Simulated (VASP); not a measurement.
A hop in Au (fcc): Au adatom between hollow sites of the close-packed face, in a supercell of 28 atoms. Nudged elastic band with 3 images between relaxed ends, without a climbing image, so the barrier is a lower bound. Computed with PBE GGA, VASP's PBE PAW potentials (set 64) (plane waves; VASP). Numerical set-up: PREC = Normal, LREAL = Auto, ISYM = 0, 400 eV cut-off, 2×2×1 Monkhorst-Pack mesh, first-order Methfessel-Paxton smearing of 0.10 eV, potentials Au.

The cell holds a wide vacuum, so values per volume refer to the whole cell.

First end (POSCAR):

```
Au28
1.0
     8.814722    0.000000    0.000000
     4.407361    7.633773    0.000000
     0.000000    0.000000   21.455571
Au
28
Direct
     0.111111    0.111111    0.445021
     0.445281    0.110901    0.441759
     0.777151    0.110901    0.441759
     0.110901    0.445281    0.441759
     0.444444    0.444444    0.439733
     0.777151    0.445281    0.441759
     0.110901    0.777151    0.441759
     0.445281    0.777151    0.441759
     0.777778    0.777778    0.443293
     0.886762    0.223286    0.555238
     0.223286    0.223286    0.555238
     0.555466    0.222401    0.555338
     0.888986    0.555362    0.555650
     0.222401    0.555466    0.555338
     0.555467    0.555467    0.555338
     0.888986    0.888986    0.555650
     0.223286    0.886762    0.555238
     0.555362    0.888986    0.555650
     0.999538    0.999538    0.669080
     0.334257    0.999538    0.669080
     0.668215    0.996904    0.669365
     0.999538    0.334257    0.669080
     0.326192    0.326192    0.667664
     0.680949    0.326192    0.667665
     0.996904    0.668215    0.669365
     0.326192    0.680949    0.667665
     0.668215    0.668215    0.669365
     0.444444    0.444444    0.761674
```

Last end:

```
Au28
1.0
     8.814722    0.000000    0.000000
     4.407361    7.633773    0.000000
     0.000000    0.000000   21.455571
Au
28
Direct
     0.110538    0.110536    0.443497
     0.445591    0.110537    0.443497
     0.777714    0.111232    0.442484
     0.110539    0.445589    0.443497
     0.443908    0.443917    0.440037
     0.778840    0.443911    0.440036
     0.111243    0.777711    0.442489
     0.443915    0.778861    0.440037
     0.777714    0.777719    0.442484
     0.887701    0.223785    0.555447
     0.222223    0.222221    0.555683
     0.555180    0.223786    0.555447
     0.887701    0.555176    0.555445
     0.223787    0.555179    0.555447
     0.555555    0.555555    0.554304
     0.888887    0.888889    0.555270
     0.223787    0.887699    0.555447
     0.555180    0.887700    0.555447
     1.000208    1.000206    0.668487
     0.331801    1.003061    0.669674
     0.666252    1.000208    0.668487
     1.003058    0.331805    0.669674
     0.331803    0.331803    0.669674
     0.672518    0.321632    0.667813
     1.000207    0.666251    0.668487
     0.321631    0.672516    0.667814
     0.672517    0.672518    0.667813
     0.555557    0.555555    0.763357
```

Task: Predict the energy profile and the barrier.

Result: 
```tsv
image	path length (Å)	E − E(first end) (eV)
0	0.00	0.000
1	0.47	0.039
2	0.94	0.113
3	1.41	0.075
4	1.87	0.038
```
The highest image is number 2 (counting the first end as 0), 0.94 Å along the path. The barrier is 0.11 eV forward and 0.07 eV back; the ends differ by 0.04 eV.

The cell is a thin slab with vacuum, built from Au (fcc): Au adatom between hollow sites of the close-packed face.
